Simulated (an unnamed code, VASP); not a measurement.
# Cross-check of CdSe between VASP and the unnamed code, part 2 of 2

Wanted: the spread between two codes on one cell, functional and k mesh. Of the first pair: The structure shown is the start of the unnamed-code relaxation below; VASP solves that cell, so the two are compared at the walk's first step.

VASP 6.6.1 and the unnamed code.

So far: The structure; the unnamed code: relaxation, r2SCAN; VASP: single point, r2SCAN, start cell, pair 1.

## (3) VASP: single point, r2SCAN, start cell, pair 1 (continued)

Level of this step: VASP Kohn-Sham DFT of a periodic cell, r2SCAN, VASP PAW PBE potentials, recommended; plane waves and PAW (Cd, Se) (VASP).

Numbers of over 12 decimals in the logs are rounded to 6 here.

From OUTCAR (step 3):

```text
 ion  position               nearest neighbor table
   1  0.333  0.667  0.000-   4 2.64   4 2.64   4 2.64   3 2.74
   2  0.667  0.333  0.500-   3 2.64   3 2.64   3 2.64   4 2.74
   3  0.333  0.667  0.377-   2 2.64   2 2.64   2 2.64   1 2.74
   4  0.667  0.333  0.877-   1 2.64   1 2.64   1 2.64   2 2.74

----------------------------------------------------------------------------------------

  volume of cell :     116.2801

  direct lattice vectors                    reciprocal lattice vectors
     4.295000000  0.000000000  0.000000000     0.232828871  0.134423811  0.000000000
    -2.147500000  3.719579109  0.000000000     0.000000000  0.268847622  0.000000000
     0.000000000  0.000000000  7.278611617     0.000000000  0.000000000  0.137388839

 Following reciprocal coordinates:
            Coordinates               Weight
  0.000000  0.000000  0.000000      1.000000
  0.166667  0.000000  0.000000      6.000000
  0.333333  0.000000  0.000000      6.000000
  0.500000  0.000000  0.000000      3.000000
  0.166667  0.166667  0.000000      6.000000
  0.333333  0.166667  0.000000     12.000000
  0.333333  0.333333  0.000000      2.000000
  0.000000  0.000000  0.250000      2.000000
  0.166667  0.000000  0.250000     12.000000
  0.333333  0.000000  0.250000     12.000000
  0.500000  0.000000  0.250000      6.000000
  0.166667  0.166667  0.250000     12.000000
  0.333333  0.166667  0.250000     24.000000
  0.333333  0.333333  0.250000      4.000000
  0.000000  0.000000  0.500000      1.000000
  0.166667  0.000000  0.500000      6.000000
  0.333333  0.000000  0.500000      6.000000
  0.500000  0.000000  0.500000      3.000000
  0.166667  0.166667  0.500000      6.000000
  0.333333  0.166667  0.500000     12.000000
  0.333333  0.333333  0.500000      2.000000
[...]
k-point    14 :       0.3333    0.3333    0.2500
  band No.  band energies     occupation
      1     -12.0104      2.00000
      2     -12.0104      2.00000
      3      -7.5824      2.00000
      4      -7.4775      2.00000
      5      -7.4775      2.00000
      6      -7.4749      2.00000
      7      -7.3363      2.00000
      8      -7.3345      2.00000
      9      -7.3345      2.00000
     10      -7.3136      2.00000
     11      -6.8949      2.00000
     12      -6.8949      2.00000
     13      -3.4416      2.00000
     14      -3.4416      2.00000
     15      -2.3711      2.00000
     16      -1.5411      2.00000
     17      -1.0559      2.00000
     18      -1.0559      2.00000
     19       4.9417      0.00000
     20       4.9417      0.00000
     21       5.3641      0.00000
     22       7.3743      0.00000
     23       7.3743      0.00000
     24       7.4472      0.00000
     25       9.6044      0.00000
     26       9.6044      0.00000

 k-point    15 :       0.0000    0.0000    0.5000
  band No.  band energies     occupation
      1     -12.2939      2.00000
      2     -12.2939      2.00000
      3      -7.6579      2.00000
      4      -7.6579      2.00000
      5      -7.6579      2.00000
      6      -7.6579      2.00000
      7      -7.4478      2.00000
      8      -7.4478      2.00000
      9      -7.3063      2.00000
     10      -7.3063      2.00000
     11      -7.3063      2.00000
     12      -7.3063      2.00000
     13      -2.1970      2.00000
     14      -2.1970      2.00000
     15       0.0999      2.00000
     16       0.0999      2.00000
     17       0.0999      2.00000
     18       0.0999      2.00000
     19       3.1998      0.00000
     20       3.1998      0.00000
     21       6.5165      0.00000
     22       6.5165      0.00000
     23       7.2994      0.00000
     24       7.2994      0.00000
     25       7.2994      0.00000
     26       7.2994      0.00000

 k-point    16 :       0.1667    0.0000    0.5000
  band No.  band energies     occupation
      1     -12.2305      2.00000
      2     -12.2305      2.00000
      3      -7.6206      2.00000
      4      -7.6206      2.00000
      5      -7.6123      2.00000
      6      -7.6123      2.00000
      7      -7.4284      2.00000
      8      -7.4284      2.00000
      9      -7.3047      2.00000
     10      -7.3047      2.00000
     11      -7.2834      2.00000
     12      -7.2834      2.00000
     13      -2.3164      2.00000
     14      -2.3164      2.00000
     15      -0.6735      2.00000
     16      -0.6735      2.00000
     17      -0.1681      2.00000
     18      -0.1681      2.00000
     19       4.0010      0.00000
     20       4.0010      0.00000
     21       5.9111      0.00000
     22       5.9111      0.00000
     23       7.4178      0.00000
     24       7.4178      0.00000
     25       7.8384      0.00000
     26       7.8384      0.00000

------------------------ aborting loop because EDIFF is reached ----------------------------------------

  FORCE on cell =-STRESS in cart. coord.  units (eV):
  Direction    XX          YY          ZZ          XY          YZ          ZX
  --------------------------------------------------------------------------------------
  augment    66.86954    66.86960    66.93746     0.00005     0.00000     0.00000
  -------------------------------------------------------------------------------------
  Total        0.8292226      0.8292226     -1.5710192      0.0000000      0.0000000      0.0000000
  in kB       11.4255256     11.4255256    -21.6464443      0.0000000      0.0000000      0.0000000
  external PRESSURE =       0.4015356 kB  Pullay stress =       0.0000000 kB

 VOLUME and BASIS-vectors are now :
 -----------------------------------------------------------------------------
  energy-cutoff  :      520.00
  volume of cell :      116.28
      direct lattice vectors                 reciprocal lattice vectors
     4.295000000  0.000000000  0.000000000     0.232828871  0.134423811  0.000000000
    -2.147500000  3.719579109  0.000000000     0.000000000  0.268847622  0.000000000
     0.000000000  0.000000000  7.278611617     0.000000000  0.000000000  0.137388839

 POSITION                                       TOTAL-FORCE (eV/Angst)
 -----------------------------------------------------------------------------------
     -0.00000      2.47972      0.00000        -0.000000      0.000000      0.251184
      2.14750      1.23986      3.63931         0.000000      0.000000      0.251184
     -0.00000      2.47972      2.74404         0.000000     -0.000000     -0.251184
      2.14750      1.23986      6.38334         0.000000      0.000000     -0.251184
 -----------------------------------------------------------------------------------
    total drift:                               -0.000000      0.000000     -0.004648

  FREE ENERGIE OF THE ION-ELECTRON SYSTEM (eV)
  ---------------------------------------------------
  free  energy   TOTEN  =       -71.7965258525 eV

  energy  without entropy=      -71.7965258525  energy(sigma->0) =      -71.79652585

[... 5 further parts left out ...]
```

The run ends at a pressure of 0.04 GPa, with forces up to 0.25 eV/Å.

## (4) Comparison

Known differences besides the potentials themselves: VASP keeps PBE cores, the unnamed code makes them for the functional; fixed occupations in the unnamed code, narrow Gaussian smearing in VASP; the data sets hold 72 valence electrons in the unnamed code (on its default PAW (the set named soft_2) files) and 36 in VASP; the cutoff is 500 eV in the unnamed code and 520 eV in VASP. Total energies have different zeros and are not compared.

Forces (eV/Å; atoms numbered as in POSCAR):

```csv
atom,"unnamed code x, y, z","VASP x, y, z"
Cd1,"0.000, 0.000, 0.242","0.000, 0.000, 0.251"
Cd2,"0.000, 0.000, 0.242","0.000, 0.000, 0.251"
Se3,"0.000, 0.000, -0.242","0.000, 0.000, -0.251"
Se4,"0.000, 0.000, -0.242","0.000, 0.000, -0.251"
```

The forces differ by 5.2 meV/Å r.m.s., which is 3.6 % of the r.m.s. force of 0.145 eV/Å (both taken over all components).

## (5) the unnamed code: relaxation, r2SCAN

This run makes the geometry at which the two programs are then compared. The cell compared in this pair holds 114.16 Å³, against 116.28 Å³ for the pair before.

The structure compared here is the end of the unnamed-code relaxation.

This is the run of step 2 again, met here at its other cell.

## (6) VASP: single point, r2SCAN, cell relaxed in part, pair 2

The same cell, functional and mesh now go to VASP, with its own data sets.

INCAR reads:

```
PREC = Accurate ; ENCUT = 520
EDIFF = 1E-6 ; ISMEAR = 0
SIGMA = 0.01 ; LREAL = False
LASPH = True ; NELM = 80
ALGO = Normal ; ISIF = 2
LWAVE = False ; LCHARG = False
METAGGA = R2SCAN ; LMIXTAU = True
NBANDS = 26
```

POSCAR reads:

```
CdSe
1.0
    4.2950000000      0.0000000000      0.0000000000
   -2.1475000000      3.7195791093      0.0000000000
    0.0000000000      0.0000000000      7.1455978392
Cd Se
2 2
Direct
    0.3333333333      0.6666666667      0.0027662330
    0.6666666667      0.3333333333      0.5027662330
    0.3333333333      0.6666666667      0.3742337670
    0.6666666667      0.3333333333      0.8742337670
```

KPOINTS reads:

```
regular mesh
0
Gamma
  6 6 4
```

Potentials, in the order of the species: Cd and Se (PBE family, release 64).

Run with:

```sh
$ mpirun -np 1 vasp_std > vasp.out
```

Output:

```text
[banner, memory and clock lines left out]
POSCAR found type information on POSCAR CdSe
[...]
[... a notice as in an earlier step ...]

 LDA part: xc-table for (None), standard interpolation
 POSCAR, INCAR and KPOINTS ok, starting setup
[...]
entering main loop
N       E                     dE             d eps       ncg     rms          rms(c)
DAV:   1     0.176238987487E+03    0.17624E+03   -0.17353E+04  1092   0.127E+03
DAV:   2    -0.682825470530E+02   -0.24452E+03   -0.23565E+03  1194   0.311E+02
DAV:   3    -0.814620916631E+02   -0.13180E+02   -0.13099E+02  1266   0.732E+01
DAV:   4    -0.815741810457E+02   -0.11209E+00   -0.11197E+00  1218   0.635E+00
[...]
DAV:  22    -0.718212125731E+02   -0.79268E-04   -0.16080E-04  1104   0.752E-02    0.178E-02
DAV:  23    -0.718212120876E+02    0.48543E-06   -0.15954E-05  1164   0.295E-02    0.179E-02
DAV:  24    -0.718212126582E+02   -0.57053E-06   -0.61286E-07   788   0.666E-03
   1 F= -.71821213E+02 E0= -.71821213E+02  d E =-.101649E-22
```

Parts of OUTCAR (step 6):

```text
 POSITION                                       TOTAL-FORCE (eV/Angst)
 -----------------------------------------------------------------------------------
     -0.00000      2.47972      0.01977         0.000000      0.000000      0.001243
      2.14750      1.23986      3.59257        -0.000000     -0.000000      0.001243
     -0.00000      2.47972      2.67412         0.000000     -0.000000     -0.001243
      2.14750      1.23986      6.24692         0.000000      0.000000     -0.001243
 -----------------------------------------------------------------------------------
    total drift:                               -0.000000      0.000000     -0.002827

  FREE ENERGIE OF THE ION-ELECTRON SYSTEM (eV)
  ---------------------------------------------------
  free  energy   TOTEN  =       -71.8212126582 eV

  energy  without entropy=      -71.8212126582  energy(sigma->0) =      -71.82121266
```

The run ends at a pressure of 0.81 GPa, with forces up to 0.0012 eV/Å.

## (7) Side by side

What differs besides the data sets and the points named for the pairs above, as far as they apply: the data sets hold 72 valence electrons in the unnamed code (on its default PAW (the set named soft_2) files) and 36 in VASP; the unnamed code's pressure holds a Pulay correction, VASP's none. Total energies have different zeros and are not compared.

Compared:

```csv
quantity,unnamed code,VASP,difference
pressure (GPa),0.58,0.81,-0.23
gap on the k mesh (eV),1.086,1.074,+0.013
```

A gap on the mesh is an upper bound, since the band edges may lie between its points.

## (8) Outcome

```yaml
r_m_s_force_difference_single_point_r2scan_start_cell_pair_1: 5.2 meV/Å
difference_in_gap_on_the_k_mesh_single_point_r2scan_cell_relaxed_in_part_pair_2: 0.013 eV
```

What this shows: The r.m.s. force difference is 5.2 meV/Å (single point, r2SCAN, start cell, pair 1), within the 12 meV/Å picked in this series as the mark of a large difference. The data sets hold unlike numbers of valence electrons (72 in the unnamed code and 36 in VASP), so part of the differences may come from the potentials. How closely two codes agree says nothing of how well the functional describes the real material.

[Lines on the potential files, build, host, timing and source positions are cut from VASP's logs without a mark.]

[Logs are printed without paths, hosts, clocks, repeated set-up lines and the standing remarks that a program may print on its own settings, such as how far it seeks lower states.]

[Hosts, paths, dates, database ids (printed as entryN), source tags and the programs' standing remarks are cut or masked in the printed files.]

[VASP runs that did not converge can be left out without a line of their own.]
